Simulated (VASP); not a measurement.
# SrTiSi: structure and properties in VASP

Wanted: the relaxed cell of SrTiSi and its properties. The steps: rough relaxation of the start cell, relaxing cell and atoms (PBEsol + D4), density, ELF and potential (PBEsol + D4), band structure (PBEsol + D4), density of states (PBEsol + D4), optical spectrum (PBEsol + D4), bands along the symmetry lines (PBEsol + D4 + SOC) and bands along the symmetry lines (PBEsol + D4), changed input. The cell is invented: it takes the structure of a Materials Project entry for SrSiGe (space group 187 there), with some of its atoms replaced by other elements, volume scaled by an estimate. It may not be a known or stable phase.

Method: PBEsol with D4; plane waves and PAW (Sr_sv, Ti_sv, Si), in the first sound run; inputs show where later runs differ, in VASP 6.6.1.

Most raw output is cut from this account.

## (1) Set-up

Before any relaxation, the start is as follows. Symmetry: P-6m2, No. 187, hexagonal system. The conventional cell has a = 4.084 Å, b = 4.084 Å, c = 4.270 Å, α = 90.00°, β = 90.00°, γ = 120.00°. Sr has 6 Si at 3.18 Å and 6 Ti at 3.18 Å nearest. Nearest to Ti lie 3 Si at 2.36 Å and 6 Sr at 3.18 Å. Nearest to Si lie 3 Ti at 2.36 Å and 6 Sr at 3.18 Å. It derives from SrSiGe. it takes the structure of a Materials Project entry for SrSiGe (space group 187 there), with some of its atoms replaced by other elements, volume scaled by an estimate. Farther neighbours are not listed.

## (2) Rough relaxation of the start cell

The start is only an estimate, so a cheap relaxation brings it near a minimum before any careful run. PBEsol restores the gradient expansion of exchange and is tuned for the cells of solids. A dispersion term adds the long-range attraction that semilocal functionals lack. D4 lets the coefficients depend on atomic charges too.

Contents of INCAR:

```
SYSTEM = SrTiSi
PREC = Normal
ENCUT = 400
EDIFF = 1E-05
NELM = 60
ISMEAR = 1
SIGMA = 0.2
LREAL = .FALSE.
ALGO = Fast
GGA = PS
IVDW = 13
NBANDS = 19
LORBIT = 11
LWAVE = .FALSE.
LCHARG = .FALSE.
IBRION = 2
NSW = 40
ISIF = 3
EDIFFG = -0.04
```

Contents of POSCAR:

```
SrTiSi
1.0
    4.0839530000      0.0000000000      0.0000000000
   -2.0419770000      3.5368070000      0.0000000000
    0.0000000000      0.0000000000      4.2698720000
Sr Ti Si
1 1 1
Direct
    0.6666666700      0.3333333300      0.0000000000
    0.0000000000      0.0000000000      0.5000000000
    0.3333333300      0.6666666700      0.5000000000
```

Contents of KPOINTS:

```
Automatic mesh
0
Gamma
5 5 4
0 0 0
```

Potentials, in the order of the species: Sr_sv, Ti_sv and Si (PBE family, release 64).

On the command line:

```bash
$ mpirun -np 1 vasp_std
```

Elapsed: 49 s, on 1 MPI rank of Intel Xeon Platinum 8375C at 2.90GHz (Ice Lake), shared host; peak memory 0.14 GiB.

The k-mesh is coarse for a metal. This relaxation is a rough one on cheap settings, only to bring the start near its minimum. The PAW data sets were made with PBE, which is usual practice but a small mismatch for other functionals. After so large a change of volume the plane waves of the start cell no longer fit, so the final stress carries a basis-set error. Dispersion corrections of this kind ignore metallic screening and tend to overbind metals. The run keeps the 12 symmetry operations of its start, so it cannot find a distortion of lower symmetry.

Relaxation path:

```
step  energy less that of the first step (eV)  largest force (eV/Å)  pressure (GPa)  volume (Å³)
   1                                   0.0000                0.0000           15.60        61.67
   2                                  -0.3704                0.0000           -5.78        81.19
   3                                  -0.5469                0.0000           -0.14        73.12
```

```
conventional cell, symmetrised  before  after   change
                         a (Å)   4.084  4.385   +7.4 %
                         b (Å)   4.084  4.385   +7.4 %
                         c (Å)   4.270  4.392   +2.9 %
              volume (Å³/atom)   20.56  24.37  +18.6 %
```

The relaxed structure:

```xyz
3
Lattice="4.3847 0.0000 0.0000 -2.1923 3.7973 0.0000 0.0000 0.0000 4.3917" Properties=species:S:1:pos:R:3 pbc="T T T"
Sr    2.1923    1.2658    0.0000
Ti    0.0000    0.0000    2.1959
Si    0.0000    2.5315    2.1959
```

Numbers from this step:

* electrons: 26
* bands: 19
* irreducible k-points: 15
* symmetry operations: 12
* free energy (TOTEN): -16.25 eV
* energy at zero smearing: -16.25 eV
* Fermi energy: 4.767 eV
* pressure: -0.1359 GPa
* metallic: yes
* SCF cycles over all ionic steps: 144

It ends with forces that vanish by symmetry and a pressure of -0.14 GPa.

## (3) Relaxing cell and atoms (PBEsol + D4)

Properties are meant for the cell that this level of theory prefers, so cell and atoms are relaxed first (ISIF = 3) until forces and stress are small; EDIFFG sets the threshold.

Contents of INCAR:

```
SYSTEM = SrTiSi
PREC = Accurate
ENCUT = 400
EDIFF = 1E-06
NELM = 100
ISMEAR = 1
SIGMA = 0.2
LREAL = .FALSE.
ALGO = Normal
GGA = PS
IVDW = 13
NBANDS = 19
LORBIT = 11
LWAVE = .FALSE.
LCHARG = .FALSE.
IBRION = 2
NSW = 60
ISIF = 3
EDIFFG = -0.01
```

Contents of POSCAR:

```
SrTiSi
1.0
    4.3846981699     -0.0000000425      0.0000000000
   -2.1923496586      3.7972599683      0.0000000000
    0.0000000000      0.0000000000      4.3917375257
Sr Ti Si
1 1 1
Direct
    0.6666666700      0.3333333300      0.0000000000
    0.0000000000      0.0000000000      0.5000000000
    0.3333333300      0.6666666700      0.5000000000
```

Contents of KPOINTS:

```
Automatic mesh
0
Gamma
7 7 6
0 0 0
```

On the command line:

```bash
$ mpirun -np 1 vasp_std
```

It took 68 s on 1 MPI rank; peak memory 0.19 GiB.

Step by step:

```
step  energy less that of the first step (eV)  largest force (eV/Å)  pressure (GPa)  volume (Å³)
   1                                   0.0000                0.0000            0.11        73.12
   2                                  -0.0009                0.0000            0.07        73.30
   3                                  -0.0019                0.0000            0.02        73.73
```

```
conventional cell, symmetrised  before  after  change
                         a (Å)   4.385  4.373  -0.3 %
                         b (Å)   4.385  4.373  -0.3 %
                         c (Å)   4.392  4.452  +1.4 %
              volume (Å³/atom)   24.37  24.58  +0.8 %
```

Final coordinates:

```xyz
3
Lattice="4.3727 0.0000 0.0000 -2.1864 3.7869 0.0000 0.0000 0.0000 4.4524" Properties=species:S:1:pos:R:3 pbc="T T T"
Sr    2.1864    1.2623    0.0000
Ti    0.0000    0.0000    2.2262
Si    0.0000    2.5246    2.2262
```

Numbers from this step:

| Quantity | Value |
| --- | --- |
| irreducible k-points | 32 |
| Fermi energy | 4.679 eV |
| pressure | 0.01824 GPa |
| SCF cycles over all ionic steps | 32 |

It ends with forces that vanish by symmetry and a pressure of 0.02 GPa.

## (4) Density, ELF and potential (PBEsol + D4)

The relaxed cell gets a fresh self-consistent run, on a basis set for its own volume, to fix the density and to check the remaining stress.

INCAR: that of step 3 with these lines changed.

```diff
@@ -14,6 +14,5 @@
 LWAVE = .FALSE.
-LCHARG = .FALSE.
-IBRION = 2
-NSW = 60
-ISIF = 3
-EDIFFG = -0.01
+LCHARG = .TRUE.
+ISIF = 2
+LELF = .TRUE.
+LVHAR = .TRUE.
```

Contents of POSCAR:

```
SrTiSi
1.0
    4.3727343976     -0.0000000405      0.0000000000
   -2.1863677692      3.7868990370      0.0000000000
    0.0000000000      0.0000000000      4.4524079147
Sr Ti Si
1 1 1
Direct
    0.6666666700      0.3333333300      0.0000000000
    0.0000000000      0.0000000000      0.5000000000
    0.3333333300      0.6666666700      0.5000000000
```

KPOINTS is that of step 3.

On the command line:

```bash
$ mpirun -np 1 vasp_std
```

Run time: 33 s. Hardware: 1 MPI rank; peak memory 0.19 GiB.

Numbers from this step:

| Property | Result |
| --- | --- |
| SCF cycles | 14 |
| energy at zero smearing | -16.26 eV |
| Fermi energy | 4.678 eV |
| pressure | 0.2306 GPa |

Valence electrons inside each PAW sphere by angular momentum. Sphere charges, by row:

```
atom  s (e)  p (e)  d (e)  tot (e)
 Sr1  2.031  5.731  0.249     8.01
 Ti2  2.222  6.084  1.926    10.23
 Si3  0.785  0.937      0    1.722
```

ELF in the ab plane at fractional z = 0.500, with atoms of Ti and Si within 0.2 Å of it. It is the smooth field of the valence electrons, not physical close to the nuclei.

Values, 14 rows by 14 columns, each cell a mean:
```
0.87 0.59 0.27 0.33 0.65 0.80 0.80 0.81 0.79 0.59 0.26 0.30 0.68 0.91
0.53 0.32 0.32 0.63 0.80 0.77 0.74 0.79 0.80 0.59 0.27 0.30 0.57 0.70
0.23 0.32 0.65 0.80 0.70 0.50 0.54 0.76 0.81 0.59 0.26 0.22 0.31 0.31
0.32 0.63 0.80 0.67 0.35 0.19 0.40 0.75 0.80 0.59 0.24 0.12 0.13 0.14
0.64 0.79 0.74 0.43 0.12 0.15 0.47 0.78 0.79 0.59 0.26 0.10 0.13 0.29
0.77 0.80 0.67 0.41 0.28 0.45 0.69 0.80 0.75 0.53 0.28 0.19 0.32 0.57
0.79 0.80 0.73 0.65 0.65 0.73 0.79 0.77 0.67 0.44 0.26 0.27 0.47 0.68
0.78 0.81 0.82 0.81 0.81 0.80 0.77 0.65 0.48 0.29 0.24 0.32 0.53 0.69
0.69 0.71 0.72 0.72 0.71 0.68 0.61 0.46 0.31 0.21 0.22 0.32 0.49 0.62
0.34 0.34 0.34 0.34 0.34 0.37 0.34 0.28 0.23 0.20 0.23 0.28 0.33 0.35
0.21 0.26 0.25 0.18 0.13 0.16 0.22 0.27 0.28 0.27 0.24 0.19 0.14 0.14
0.45 0.51 0.40 0.22 0.09 0.14 0.29 0.42 0.44 0.39 0.26 0.12 0.12 0.25
0.86 0.83 0.54 0.24 0.12 0.33 0.55 0.64 0.63 0.52 0.25 0.12 0.31 0.62
0.96 0.86 0.46 0.21 0.28 0.61 0.74 0.76 0.74 0.57 0.24 0.21 0.54 0.88
```
Columns run along a (4.4 Å), rows up along b (4.4 Å). Atoms in or near the plane, at fractional coordinates: Ti at (0.00, 0.00), Si at (0.33, 0.67).

Valence density in the ab plane at fractional z = 0.500, with atoms of Ti and Si within 0.2 Å of it. It is the smooth field of the valence electrons, not physical close to the nuclei.

Values in e/Å³, 14 rows by 14 columns, each cell a mean:
```
 9  4  1  0  0  0  0  0  0  0  0  1  5 10
 3  1  0  0  0  0  0  0  0  0  0  1  4  5
 1  0  0  0  0  0  0  0  0  0  0  1  1  1
 0  0  0  0  0  0  0  0  0  0  0  0  0  0
 0  0  0  0  0  0  0  0  0  0  0  0  0  0
 0  0  0  0  0  0  0  0  0  0  0  0  0  0
 0  0  0  0  0  0  0  0  0  0  0  0  0  0
 0  0  0  0  0  0  0  0  0  0  0  0  0  0
 0  0  0  0  0  0  0  0  0  0  0  0  0  0
 0  0  0  0  0  0  0  0  0  0  0  0  0  0
 1  1  1  0  0  0  0  0  0  0  0  0  0  0
 3  3  2  1  0  0  0  0  0  0  0  0  0  1
 9  8  3  1  0  0  0  0  0  0  0  0  1  4
13  9  3  1  0  0  0  0  0  0  0  1  3  9
```
Columns run along a (4.4 Å), rows up along b (4.4 Å). Atoms in or near the plane, at fractional coordinates: Ti at (0.00, 0.00), Si at (0.33, 0.67).

Electrostatic potential energy in the ab plane at fractional z = 0.500, with atoms of Ti and Si within 0.2 Å of it. With pseudopotentials it is smooth inside the atoms' cores, unlike the true potential.

Ten even steps from '0' (-77 eV) to '9' (3 eV), each cell a mean:
```
13689999998631
46898778898633
78984226898766
99840005899888
99610017999999
98500159999999
98633689999999
99888999999999
99999999999999
99899999999999
77789999999999
44579999999986
22479999999863
12479999999741
```
Columns run along a (4.4 Å; values clipped at the 3rd and 97th percentile), rows up along b (4.4 Å). Atoms in or near the plane, at fractional coordinates: Ti at (0.00, 0.00), Si at (0.33, 0.67).

In this run the pressure is 0.23 GPa, small enough to go on.

## (5) Band structure (PBEsol + D4)

The mesh alone shows little of the dispersion and can miss band extrema, so KPOINTS_OPT adds a path through the symmetry points after the self-consistent cycle.

Contents of INCAR:

```
SYSTEM = SrTiSi
PREC = Accurate
ENCUT = 400
EDIFF = 1E-06
NELM = 100
ISMEAR = 1
SIGMA = 0.2
LREAL = .FALSE.
ALGO = Normal
GGA = PS
IVDW = 13
NBANDS = 26
LORBIT = 11
LWAVE = .FALSE.
LCHARG = .FALSE.
```

POSCAR is that of step 4.

KPOINTS is that of step 4.

Contents of KPOINTS_OPT:

```
Line mode
16
Line-mode
Reciprocal
  0.00000000   0.00000000   0.00000000 GAMMA
  0.50000000   0.00000000   0.00000000 M

  0.50000000   0.00000000   0.00000000 M
  0.33333333   0.33333333   0.00000000 K

  0.33333333   0.33333333   0.00000000 K
  0.00000000   0.00000000   0.00000000 GAMMA

  0.00000000   0.00000000   0.00000000 GAMMA
  0.00000000   0.00000000   0.50000000 A

  0.00000000   0.00000000   0.50000000 A
  0.50000000   0.00000000   0.50000000 L

  0.50000000   0.00000000   0.50000000 L
  0.33333333   0.33333333   0.50000000 H

  0.33333333   0.33333333   0.50000000 H
  0.00000000   0.00000000   0.50000000 A

  0.50000000   0.00000000   0.50000000 L
  0.50000000   0.00000000   0.00000000 M

  0.33333333   0.33333333   0.00000000 K
  0.33333333   0.33333333   0.50000000 H
```

On the command line:

```bash
$ mpirun -np 1 vasp_std
```

The job ended after 2.2 min (1 MPI rank; peak memory 0.22 GiB).

This step gave:

```
SCF cycles   : 15
bands        : 26
Fermi energy : 4.680 eV
pressure     : -0.01768 GPa
```

Electronic bands along the path, in eV, zero at the Fermi level; # counts the bands kept:

```
          point     #2     #3     #4     #5     #6    #7    #8    #9
              Γ  -1.93  -1.93  -1.38   0.03   0.51  0.51  2.06  2.25
0.47 of the way  -2.78  -1.57  -1.01  -0.69   0.31  1.04  1.09  2.07
              M  -3.65  -1.25  -0.91  -0.90   0.09  0.15  1.28  1.80
0.53 of the way  -3.36  -1.72  -1.39  -0.58   0.00  0.29  1.30  1.92
              K  -2.72  -2.64  -1.49  -0.41  -0.11  0.41  1.27  2.24
0.47 of the way  -3.04  -1.47  -0.99  -0.87   0.34  0.54  1.25  1.73
              Γ  -1.93  -1.93  -1.38   0.03   0.51  0.51  2.06  2.25
0.53 of the way  -2.48  -1.98  -1.98   0.25   0.25  0.50  2.53  2.53
              A  -3.29  -2.01  -2.01   0.00   0.00  0.97  3.21  3.21
0.53 of the way  -2.75  -2.36  -1.61   0.05   0.16  0.88  1.10  1.64
              L  -2.73  -2.30  -1.10   0.15   0.22  0.28  0.66  0.91
0.53 of the way  -2.79  -2.15  -1.32  -0.19   0.05  0.59  0.90  0.93
              H  -2.86  -1.99  -1.45  -0.39   0.04  0.72  0.89  1.01
0.47 of the way  -2.60  -2.44  -1.56  -0.03   0.28  0.59  0.97  1.59
              A  -3.29  -2.01  -2.01   0.00   0.00  0.97  3.21  3.21
      jump to L  -2.73  -2.30  -1.10   0.15   0.22  0.28  0.66  0.91
0.53 of the way  -3.36  -1.65  -0.99  -0.52   0.14  0.14  1.00  1.50
              M  -3.65  -1.25  -0.91  -0.90   0.09  0.15  1.28  1.80
      jump to K  -2.72  -2.64  -1.49  -0.41  -0.11  0.41  1.27  2.24
0.47 of the way  -2.73  -2.27  -1.73  -0.18  -0.05  0.15  1.16  1.91
              H  -2.86  -1.99  -1.45  -0.39   0.04  0.72  0.89  1.01
```

Of the projections kept (Sr, Ti, Si), the largest for each band there; the rest of the weight can lie on other orbitals:

```
point       #2       #3       #4       #5       #6       #7       #8       #9
    Γ  Ti 0.66  Ti 0.66  Ti 0.78  Si 0.74  Ti 0.97  Ti 0.97  Sr 0.49  Ti 0.57
    M  Ti 0.42  Ti 0.57  Ti 0.58  Ti 0.79  Ti 0.91  Ti 0.95  Ti 0.89  Ti 0.77
    K  Si 0.46  Ti 0.47  Ti 0.60  Ti 0.88  Ti 0.90  Ti 0.97  Ti 0.98  Sr 0.78
    Γ  Ti 0.66  Ti 0.66  Ti 0.78  Si 0.74  Ti 0.97  Ti 0.97  Sr 0.49  Ti 0.57
    A  Si 0.50  Ti 0.67  Ti 0.67  Ti 0.90  Ti 0.90  Ti 0.99  Sr 0.45  Sr 0.45
    L  Si 0.45  Ti 0.47  Si 0.47  Ti 0.93  Sr 0.53  Ti 0.97  Ti 0.90  Ti 0.97
```

There is no gap at this level.

Of the bands kept, 3 cross the Fermi level on this path.

## (6) Density of states (PBEsol + D4)

Here the states are counted by energy and projected on the atoms. The mesh is finer than in the run before.

INCAR: that of step 5 with these lines changed.

```diff
@@ -5,3 +5,3 @@
 NELM = 100
-ISMEAR = 1
+ISMEAR = -5
 SIGMA = 0.2
@@ -15 +15,2 @@
 LCHARG = .FALSE.
+NEDOS = 2001
```

POSCAR is that of step 5.

Contents of KPOINTS:

```
Automatic mesh
0
Gamma
10 10 9
0 0 0
```

On the command line:

```bash
$ mpirun -np 1 vasp_std
```

The job ended after 1.7 min (1 MPI rank; peak memory 0.24 GiB).

The DOS at the Fermi level is high for the number of transition-metal atoms. It is one value on this mesh and may be a narrow spike; if it stands, a magnetic instability is possible, which a run without spin can't show. With tetrahedra the forces and stress of a metal are not exact derivatives of the energy.

Numbers from this step:

| Property | Result |
| --- | --- |
| SCF cycles | 19 |
| irreducible k-points | 70 |
| pressure | 0.05268 GPa |
| DOS at the Fermi level | 8.035 states/eV/cell |

The density of states has structure finer than the step of the table below, so its rows give means over 0.5 eV, whole bins alone (the curve runs from -12.0 to 4.26 eV). Peaks (eV: height): total -1.46: 5.77, 0.00: 8.35, 0.19: 14.6, 1.25: 6.09; Ti d 0.00: 4.52, 0.19: 9.26, 0.85: 2.70, 1.25: 3.45; Si p -2.82: 0.539, -1.46: 0.948, -0.03: 0.174, 1.29: 0.171; Sr d 0.00: 0.319, 0.19: 0.403, 1.73: 0.336, 2.61: 0.508; Si s -6.96: 2.03.

States under -12.0 eV and over 4.3 eV are left out. Density of states against energy, zero at the Fermi level; means over each step; values in states/eV/cell:

```
energy (eV)   total     Ti d     Si p     Sr d     Si s
       -8.5       0        0        0        0        0
       -8.0   0.295  0.00425   3.2e-4   3.1e-4   0.0952
       -7.5    1.11   0.0231  0.00159  0.00322    0.391
       -7.0    2.70   0.0861  0.00226   0.0204     1.05
       -6.5  0.0171   6.3e-4   4.0e-6   1.9e-4  0.00699
       -6.0       0        0        0        0        0
       -5.5       0        0        0        0        0
       -5.0       0        0        0        0        0
       -4.5       0        0        0        0        0
       -4.0       0        0        0        0        0
       -3.5   0.515   0.0270   0.0657  0.00886  0.00428
       -3.0    2.40    0.188    0.324   0.0466   0.0285
       -2.5    1.51    0.222    0.205   0.0246   0.0202
       -2.0    2.68    0.553    0.391   0.0618  0.00568
       -1.5    4.09    0.866    0.653    0.128  0.00562
       -1.0    1.14    0.292    0.143   0.0438  0.00203
       -0.5    2.01    0.794   0.0591    0.100  0.00201
        0.0    6.23     3.60   0.0823    0.185  0.00217
        0.5    2.95     1.69   0.0305   0.0955  0.00275
        1.0    3.74     2.22   0.0686    0.143  0.00533
        1.5    3.71     1.81    0.121    0.222  0.00824
        2.0    2.38    0.904   0.0796    0.265  0.00795
        2.5    2.06    0.500   0.0529    0.349   0.0131
        3.0   0.990    0.178   0.0282    0.187   0.0115
        3.5   0.176   0.0301  0.00904   0.0319  0.00383
        4.0    1.38    0.335   0.0693    0.269   0.0433
```

The finer mesh and the other smearing move the Fermi level by -0.00 eV from the 7×7×6 run, a small shift, which tests the Fermi level alone. Of the states within 0.3 eV of the Fermi level, the largest shares in the PAW spheres are Ti d 58 %. The rest lies in smaller channels or between the spheres.

(Continued in part 2 of 2.)

[Lines on the potential files, build, host, timing and source positions are cut from VASP's logs without a mark.]

[Logs are printed without paths, hosts, clocks, repeated set-up lines and the standing remarks that a program may print on its own settings, such as how far it seeks lower states.]

[Hosts, paths, dates, database ids (printed as entryN), source tags and the programs' standing remarks are cut or masked in the printed files.]

[A measured line is paired with the nearest computed mode of its activity, which favours agreement.]

[In band tables of VASP the shares of atoms and orbitals are scaled to a sum of 1 inside the atoms' spheres.]
